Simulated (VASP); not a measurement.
HgSe (relaxed from the zinc blende structure, space group F-43m) relaxed at rising pressure, in one space group throughout; other phases were not tried. The pressures are those reached. Method: PBEsol GGA, VASP's PBE PAW potentials (set 64) (plane waves; VASP).

```json
[
 {"P (GPa)": "-0.04", "V (Å³/atom)": "29.018", "k-mesh": "10×10×10"},
 {"P (GPa)": "4.96", "V (Å³/atom)": "26.799", "k-mesh": "11×11×11"},
 {"P (GPa)": "9.93", "V (Å³/atom)": "25.301", "k-mesh": "11×11×11"},
 {"P (GPa)": "19.89", "V (Å³/atom)": "23.246", "k-mesh": "11×11×11"},
 {"P (GPa)": "29.90", "V (Å³/atom)": "21.832", "k-mesh": "11×11×11"}
]
```

A change of mesh leaves a small step in the series.

Fit an equation of state and predict the volume at 45.00 GPa.

Least squares on the third-order Birch-Murnaghan form, P = (3B0/2)(y⁷ − y⁵)[1 + (3/4)(B′ − 4)(y² − 1)] with y = (V0/V)^(1/3), gives V0 = 28.994 Å³/atom, B0 = 52 GPa and B′ = 5.0, and so 20.310 Å³/atom. The run gave 20.302 Å³/atom, -0.0 % from the fit.

Pressures at which the relaxation failed are left out.

The structure was generated: HgSe was put into the zinc blende type (F-43m), which need not be its known phase.
